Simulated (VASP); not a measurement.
VASP ran on this input.

**KPOINTS**
```
Automatic mesh
0
Gamma
7 7 7
0 0 0
```

**POSCAR**
```
TlBr
1
    4.1909490073     0.0000000000     0.0000000000
    0.0000000000     4.1909490073     0.0000000000
    0.0000000000     0.0000000000     4.1909490073
Tl Br
1 1
Direct
  0.0000000000   0.0000000000   0.0000000000
  0.5000000000   0.5000000000   0.5000000000
```

### INCAR
```
SYSTEM = TlBr
PREC = Accurate; ENCUT = 520; LREAL = .False.
LASPH = .True.
EDIFF = 1E-7; NELM = 100; ALGO = Normal
LMAXMIX = 4
ISMEAR = 0; SIGMA = 0.05
GGA = ML; LUSE_VDW = .True.; AGGAC = 0.0
ZAB_VDW = -1.8867
ISIF = 2
LWAVE = .False.; LCHARG = .False.
```

POTCAR, in this order: Tl_d Br (PBE.64 set). Program: vasp_std.

Problem. Translate this vdW-DF2 calculation to Quantum ESPRESSO's pw.x.

Solution. One equivalent input (not run):
```
&CONTROL
  calculation = 'scf'
  pseudo_dir = './pseudo'
  outdir = './out'
  tprnfor = .true.
  tstress = .true.
/
&SYSTEM
  ibrav = 0
  nat = 2
  ntyp = 2
  ecutwfc = 60.3
  occupations = 'smearing'
  smearing = 'gaussian'
  degauss = 0.003675
  input_dft = 'vdw-df2'
/
&ELECTRONS
  conv_thr = 7.3e-09
  electron_maxstep = 100
/
ATOMIC_SPECIES
  Tl 204.380 Tl.upf
  Br 79.904 Br.upf
CELL_PARAMETERS angstrom
     4.1909490    0.0000000    0.0000000
     0.0000000    4.1909490    0.0000000
     0.0000000    0.0000000    4.1909490
ATOMIC_POSITIONS crystal
  Tl   0.0000000  0.0000000  0.0000000
  Br   0.5000000  0.5000000  0.5000000
K_POINTS automatic
  7 7 7 0 0 0
```
What does not carry over: the potentials are each code's own (VASP's PAW set, PseudoDojo norm-conserving files in pw.x), so ENCUT and ecutwfc are chosen apart and not converted; conv_thr bounds pw.x's estimated SCF error, while EDIFF bounds the energy change between steps.

The compound is TlBr in the CsCl type structure. This cell is one point of a volume scan, at 1.03 of the reference volume.
